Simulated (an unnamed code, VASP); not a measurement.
# Nb (Nb(100)): VASP beside the unnamed code, part 2 of 2

Wanted: the spread between two codes on one cell, functional and k mesh.

VASP 6.6.1 and the unnamed code.

So far: Set-up; VASP: band structure, r2SCAN.

### 3. The unnamed code: band structure, r2SCAN

Level of this step: the unnamed code beside VASP: Kohn-Sham DFT, plane waves, r2SCAN (unnamed code).

The unnamed code runs on its default PAW (the set named soft_2) files.

The same cell, functional, mesh and smearing now go to the unnamed code, which takes its cutoff from its data sets.

File input.yaml:

```yaml
crystal:
  lattice:
    - [3.3, 0.0, 0.0]
    - [0.0, 3.3, 0.0]
    - [0.0, 0.0, 27.9]
  atoms:
    - { symbol: Nb, position: [0.0, 0.0, 0.3225806452] }
    - { symbol: Nb, position: [0.5, 0.5, 0.3817204301] }
    - { symbol: Nb, position: [0.0, 0.0, 0.4408602151] }
    - { symbol: Nb, position: [0.5, 0.5, 0.5] }
    - { symbol: Nb, position: [0.0, 0.0, 0.5591397849] }
    - { symbol: Nb, position: [0.5, 0.5, 0.6182795699] }
    - { symbol: Nb, position: [0.0, 0.0, 0.6774193548] }
hamiltonian:
  xc: r2scan
  pseudopotentials: { kind: paw }
kpoints:
  mp_grid: { grid: [12, 12, 1] }
  band_path:
    path:
      - [0.5, 0.5, 0.0]
      - [0.46154, 0.46154, 0.0]
      - [0.42308, 0.42308, 0.0]
      - [0.34615, 0.34615, 0.0]
      - [0.30769, 0.30769, 0.0]
      - [0.23077, 0.23077, 0.0]
      - [0.19231, 0.19231, 0.0]
      - [0.15385, 0.15385, 0.0]
      - [0.07692, 0.07692, 0.0]
      - [0.03846, 0.03846, 0.0]
      - [0.0, 0.0, 0.0]
      - [0.0, 0.03846, 0.0]
      - [0.0, 0.07692, 0.0]
      - [0.0, 0.15385, 0.0]
      - [0.0, 0.19231, 0.0]
      - [0.0, 0.26923, 0.0]
      - [0.0, 0.30769, 0.0]
      - [0.0, 0.38462, 0.0]
      - [0.0, 0.42308, 0.0]
      - [0.0, 0.46154, 0.0]
      - [0.0, 0.5, 0.0]
      - [0.03846, 0.5, 0.0]
      - [0.11538, 0.5, 0.0]
      - [0.15385, 0.5, 0.0]
      - [0.19231, 0.5, 0.0]
      - [0.26923, 0.5, 0.0]
      - [0.30769, 0.5, 0.0]
      - [0.38462, 0.5, 0.0]
      - [0.42308, 0.5, 0.0]
      - [0.5, 0.5, 0.0]
    npoints: 1
scf:
  occupations: { method: fermi_dirac, width: 0.1 }
  n_extra_bands: 9
efield:
  axis: 3
  dipole_correction: true
  ramp_width: 0.04
output:
  forces: true
  eigenvalues: true
```

Started as:

```console
$ dft run input.yaml --threads 4 --pin off --max-ram 9216MiB --backend cpu --events-out ev --progress --plain --runs-dir out
```

Numbers of over 12 decimals in the logs are rounded to 6 here.

Log:

```text
scf.n_extra_bands = 9 over 46 filled bands (N_el = 91.0): the run solves 55 bands
Engine: dft, aarch64-unknown-linux-gnu
Pseudopotentials: kind: paw
Pseudopotential: Nb, paw, valence charge 13, recommended cutoff 500 eV (meta_gga), Nb.paw
Functional definition: r2SCAN
  parameter k0 = 0.174
  parameter k1 = 0.065
  parameter a1 = 4.9479
  exchange = r2scan_x(k0 = k0, k1 = k1, a1 = a1)
  correlation = r2scan_c
Crystal: 7 atoms, lattice volume = 303.831 Å³
Basis set: ecut = 500 eV, 7693 PW (Γ), exchange–correlation on 100×100×864 points (64 copies of the dense FFT grid, shifted against one another)
Bands: 55, of which v1, the nominal top of the filled ones, is band 46 counted from 1 (45 counted from 0)
Symmetry: 8 space group operations
k-points: 28 of 144
Non-local potential: Nb, projectors of the file, l = 0: 3, l = 1: 2, l = 2: 2, l = 3: 1
PAW form: soft (Blöchl's): semilocal exchange-correlation on the pseudo side does not see the compensation charge
PAW frozen core: Nb, regenerated for the run's functional (the file was generated under x = pbe(κ = 0.804, μ = 0.219515), c = pbe(β = 0.066725))
PAW one-centre angular grid: Nb, 590 points (default); XC on 160 Gauss nodes
Initial density: superposition of atomic densities (neutral atoms: chi_scale 0, normalization atom), corrected by the library's trained network
Initial wavefunctions: pseudopotential atomic-orbital guess
Functional: x = r2scan, c = r2scan; τ floored in thin density (d = 2e-4 eV/Å³)
SCF iter   1: F=—  HF=-31942.316814 eV  |F-HF|=—  |Δ(HF+E_count)|=         —  Δρ=1.72e-2  dr2=1.95e1  dr2_τ=2.15e-1  ethr=1.77e-3  p=0.000 e·Å  D=1.73e-13 V/Å  ΔV_dip=-0.00 eV  dr2_dipole=9.95e-8  V_vac-E_F(+/−)=4.12/4.12 eV  ⟨swp⟩=8.5  Hψ=7283  notcnv=0
efield: sawtooth ramp at fractional position 0.9800 (placed from the atoms, in the widest stretch of the axis that holds none; the zero of the levels goes with the place), width 0.0400; the density the first Hamiltonian is built on has a dipole p = 0.000 e·Å; the dipole correction subtracts the counter field D = 1.73e-13 V/Å, which shifts the + side's vacuum level by -0.00 eV against the − side's; the planar-averaged density in the ramp window peaks in size at 1.3e-5 e/Å³
preconditioner: auto → LDOS  [metal: Δε(μ)=0.026 eV  Ē_g=3.391 eV  σ=0.100 eV  W_gap=0.06  n_scr=62 (ndim 8)  ℏωp=12.6 eV  f_vac=0.512  D(μ)=6.48/eV (n_scr^D=36)  β→1.0]
SCF iter   2: F=—  HF=-31942.033213 eV  |F-HF|=—  |Δ(HF+E_count)|=   2.84e-1  Δρ=1.28e-2  dr2=8.52e0  dr2_τ=2.61e-1  ethr=1.77e-3  p=-0.000 e·Å  D=-3.43e-5 V/Å  ΔV_dip=0.00 eV  dr2_dipole=1.05e-6  V_vac-E_F(+/−)=3.29/3.29 eV  ⟨swp⟩=3.5  Hψ=2667  notcnv=0
SCF iter   3: F=—  HF=-31941.899360 eV  |F-HF|=—  |Δ(HF+E_count)|=   1.34e-1  Δρ=2.73e-3  dr2=3.78e-1  dr2_τ=5.00e-3  ethr=1.77e-3  p=-0.000 e·Å  D=-1.19e-5 V/Å  ΔV_dip=0.00 eV  dr2_dipole=4.37e-8  V_vac-E_F(+/−)=3.68/3.68 eV  ⟨swp⟩=2.6  Hψ=2302  notcnv=0
SCF iter   4: F=—  HF=-31941.897743 eV  |F-HF|=—  |Δ(HF+E_count)|=   1.62e-3  Δρ=5.49e-4  dr2=2.76e-3  dr2_τ=1.91e-4  ethr=4.16e-4  p=-0.000 e·Å  D=-6.70e-6 V/Å  ΔV_dip=0.00 eV  dr2_dipole=5.79e-9  V_vac-E_F(+/−)=3.64/3.64 eV  ⟨swp⟩=1.1  Hψ=1668  notcnv=0
SCF iter   5: F=—  HF=-31941.897956 eV  |F-HF|=—  |Δ(HF+E_count)|=   2.13e-4  Δρ=2.32e-4  dr2=2.45e-3  dr2_τ=3.96e-5  ethr=3.04e-6  p=-0.000 e·Å  D=-3.25e-6 V/Å  ΔV_dip=0.00 eV  dr2_dipole=2.07e-10  V_vac-E_F(+/−)=3.67/3.67 eV  ⟨swp⟩=3.5  Hψ=3096  notcnv=0
SCF iter   6: F=—  HF=-31941.897971 eV  |F-HF|=—  |Δ(HF+E_count)|=   1.47e-5  Δρ=9.10e-5  dr2=3.10e-4  dr2_τ=2.82e-6  ethr=2.69e-6  p=-0.000 e·Å  D=-1.39e-6 V/Å  ΔV_dip=0.00 eV  dr2_dipole=8.60e-11  V_vac-E_F(+/−)=3.69/3.69 eV  ⟨swp⟩=1.1  Hψ=1551  notcnv=0
SCF iter   7: F=—  HF=-31941.897963 eV  |F-HF|=—  |Δ(HF+E_count)|=   7.28e-6  Δρ=2.70e-5  dr2=7.26e-6  dr2_τ=2.64e-7  ethr=3.40e-7  p=-0.000 e·Å  D=-2.17e-7 V/Å  ΔV_dip=0.00 eV  dr2_dipole=9.31e-12  V_vac-E_F(+/−)=3.70/3.70 eV  ⟨swp⟩=1.5  Hψ=1627  notcnv=0
SCF iter   8: F=—  HF=-31941.897591 eV  |F-HF|=—  |Δ(HF+E_count)|=   3.73e-4  Δρ=1.21e-5  dr2=1.36e-6  dr2_τ=1.06e-7  ethr=7.98e-9  p=-0.000 e·Å  D=-9.02e-8 V/Å  ΔV_dip=0.00 eV  dr2_dipole=1.08e-12  V_vac-E_F(+/−)=3.71/3.71 eV  ⟨swp⟩=2.5  Hψ=2743  notcnv=0
SCF iter   9: F=-31941.897591 eV  HF=-31941.897591 eV  |F-HF|=2.66e-8  |Δ(HF+E_count)|=   1.77e-8  Δρ=2.96e-6  dr2=4.56e-8  dr2_τ=4.73e-9  ethr=1.10e-10  p=-0.000 e·Å  D=-5.44e-9 V/Å  ΔV_dip=0.00 eV  dr2_dipole=6.84e-13  V_vac-E_F(+/−)=3.71/3.71 eV  ⟨swp⟩=9.8  Hψ=8238  notcnv=0
SCF 1 converged in 9 iterations: F = -31941.897591 eV  dr2 = 4.56e-8
  greatest PAW one-centre occupation: 1.000 electrons in one spin orbital (limit 2), on the Nb atom at site 5 (counted from 0), in its partial waves of l = 0
NSCF: frozen V_eff on 30 k-points
efield: sawtooth ramp at fractional position 0.9800 (kept from the solve that this one continues, or follows in the run), width 0.0400; the density the first Hamiltonian is built on has a dipole p = -0.000 e·Å; the dipole correction subtracts the counter field D = -5.44e-9 V/Å, which shifts the + side's vacuum level by +0.00 eV against the − side's; the planar-averaged density in the ramp window peaks in size at 7.6e-7 e/Å³
SCF converged after 9 iterations
Free energy (F): -31941.897591 eV
Harris-Foulkes:  -31941.897591 eV  (|F-HF|=2.66e-8)
Internal energy: -31941.599140 eV  (E = F + TS)
E sigma→0 (E₀):  -31941.748366 eV
Entropy (-TS):   -0.298451 eV (-42.636 meV/atom)
Fermi energy:    5.413451 eV
Dipole field:    D = 0.000001 V/Å  (p = 0.000002 e·Å, saw-weighted, corrected)
Work function:   Φ+ = 3.7114 eV   Φ− = 3.7114 eV
Levels:          The Fermi level and band energies are counted from a zero that moves with the ramp; work functions are not
--- Per-component energies (eV) ---
  E_band       = -1692.725345
  E_kinetic    = 2746.201976
  E_local      = -115296.084519  (includes V_loc(G=0)·N_el)
  E_nonlocal   = 838.384924
  E_hartree    = 56160.000739
  E_xc         = -1180.904267
  E_vxc        = -1647.623983  (∫ρ·V_xc dr)
  E_paw        = -21631.721730  (= ΣΔE_a)
  E_vpaw       = -757.746491  (= ΣTr[D̂ρ^β])
  E_aug_tail   = 0.000028  (compensation charges beyond the density's cutoff)
  E_vtau       = 104.139090  (kinetic-family band-sum trace: ∫τ·v_τ [+ j·A + Jᵃ·Aᵃ] dr)
  E_efield     = 0.000000  (sawtooth field / dipole correction)
  E_vefield    = 0.000000  (∫n·V_field dr)
  E_ewald      = 46423.870723
  E_core_change = -1.347015  (= ΣΔE_core)
  E_smearing   = -0.298451  (= −TS)
  E_closure    = -0.000000  (closes the sum)
  Σ components = -31941.897591   (vs F -31941.897591, Δ=0.00e0)
--- Forces (eV/Å), atoms counted from 1 ---
  atom   1  Nb    -0.00000000     0.00000000     1.09814568
  atom   2  Nb    -0.00000000     0.00000000    -0.89420277
  atom   3  Nb    -0.00000000     0.00000000    -0.44650164
  atom   4  Nb     0.00000000     0.00000000    -0.00000002
  atom   5  Nb    -0.00000000     0.00000000     0.44650146
  atom   6  Nb     0.00000000     0.00000000     0.89420261
  atom   7  Nb    -0.00000000     0.00000000    -1.09814575
  max |Σ_I F_I| component: 4.35e-7 eV/Å
--- Band table (eV; the first three rows and the last of 28) ---
  k-point 0: bands = [... 42 lower, 5.6209, 5.6209, 5.6799, 5.6799, 5.8307, 5.8307, 5.8716, 6.2265, ... 5 higher]
  k-point 1: bands = [... 42 lower, 5.4047, 5.4413, 5.6527, 5.6586, 5.7830, 5.8918, 5.9256, 6.1573, ... 5 higher]
  k-point 2: bands = [... 42 lower, 5.1735, 5.3083, 5.3303, 5.4667, 5.5842, 6.1157, 6.1956, 6.2575, ... 5 higher]
  k-point 27: bands = [... 42 lower, 4.2292, 5.1281, 5.1281, 6.3525, 6.3525, 7.7463, 7.7642, 7.9641, ... 5 higher]
```

The job ended after 41 s (4 threads of Arm Neoverse V2, shared host; peak memory 1.4 GiB).

### 4. Differences

Known differences besides the PAW data sets themselves: VASP keeps PBE cores, the unnamed code makes them for the functional; the data sets hold 91 valence electrons in the unnamed code (default PAW (the set named soft_2) files) and 77 in VASP; the cutoff is 500 eV in the unnamed code and 300 eV in VASP (PREC = Normal). Total energies have different zeros and are not compared.

Compared:

```
                                   quantity  unnamed  VASP  difference
 work function, lower of the two faces (eV)    3.71  3.71        0.00
work function, higher of the two faces (eV)    3.71  3.71        0.00
```

Forces (eV/Å; atoms numbered as in POSCAR):

```
atom       unnamed x, y, z          VASP x, y, z
 Nb1   0.000, 0.000, 1.098   0.000, 0.000, 0.937
 Nb2  0.000, 0.000, -0.894  0.000, 0.000, -0.934
 Nb3  0.000, 0.000, -0.447  0.000, 0.000, -0.437
 Nb4   0.000, 0.000, 0.000   0.000, 0.000, 0.000
 Nb5   0.000, 0.000, 0.447   0.000, 0.000, 0.437
 Nb6   0.000, 0.000, 0.894   0.000, 0.000, 0.934
 Nb7  0.000, 0.000, -1.098  0.000, 0.000, -0.937
```

The forces differ by 51 meV/Å r.m.s., which is 11.9 % of the r.m.s. force of 0.43 eV/Å (both taken over all components). Levels from 3 eV below to 2 eV above the Fermi level differ by 20 meV r.m.s. and 275 meV at most; each VASP level is matched to the nearest of the unnamed code, which flatters the figure a little.

### 5. Further runs

The difference is large enough to ask for its cause, so further runs change the set-up of one program at a time, as the table lists.

| run | r.m.s. force difference (% of the r.m.s. force) |
| --- | --- |
| as above | 12 |
| cores kept as stored, as VASP does | 12 |
| unnamed code's larger PAW set (cutoff 770 eV) | 12 |
| norm-conserving potentials (cutoff 1116 eV) | 12 |

Wall times of the further runs, in the table's order: the unnamed code 40 s, the unnamed code 88 s and the unnamed code 2.7 min, on 4 threads of Arm Neoverse V2, shared host.

### 6. Outcome

| Item | Value |
| --- | --- |
| r.m.s. force difference (band structure, r2SCAN) | 12 % of the r.m.s. force |

In words: The r.m.s. force difference is 12 % of the r.m.s. force (band structure, r2SCAN), beyond the 3 % picked in this series as the mark of a large difference. For band structure, r2SCAN: no further run halves the r.m.s. force difference; only the unnamed code's side was varied, and the unnamed code's runs with other potentials lie closer to each other than to VASP, which for this quantity points to VASP's side; this was not tested here. How closely two codes agree says nothing of how well the functional describes the real material.

[Lines on the potential files, build, host, timing and source positions are cut from VASP's logs without a mark.]

[Logs are printed without paths, hosts, clocks, repeated set-up lines and the standing remarks that a program may print on its own settings, such as how far it seeks lower states.]

[Hosts, paths, dates, database ids (printed as entryN), source tags and the programs' standing remarks are cut or masked in the printed files.]
